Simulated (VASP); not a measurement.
SiO₂ (rutile): the band gap from VASP (plane waves, PAW) at several levels of theory. Gaps are without spin-orbit coupling. Each level names its cell: its own relaxed one, PBE's, or the starting one. A gap is the smallest over the k-mesh and a band path; hybrids may have named points in place of the path, and GW has the mesh alone.

```tsv
level	band gap (eV)
LDA (own cell)	5.76
PBE (own cell)	5.02
PBEsol (own cell)	5.32
SCAN (own cell)	6.48
r2SCAN (own cell)	6.48
```

The cell of the LDA (own cell) run:

```xyz
6
Lattice="4.1568 0.0000 0.0000 0.0000 4.1568 0.0000 0.0000 0.0000 2.6655" Properties=species:S:1:pos:R:3 pbc="T T T"
Si     0.0000     0.0000     0.0000
Si     2.0784     2.0784     1.3328
O      1.2694     1.2694     0.0000
O      3.3478     0.8090     1.3328
O      0.8090     3.3478     1.3328
O      2.8874     2.8874     0.0000
```

Only levels that ran to the end are used. Left out are those held back, those with too coarse a band path, GW runs whose mesh misses a band edge, hybrids' fits of cells that aren't cubic and levels without matching references; a question may draw on a part of the rest.

The compound is SiO2 in the rutile structure, stishovite, a high-pressure form.
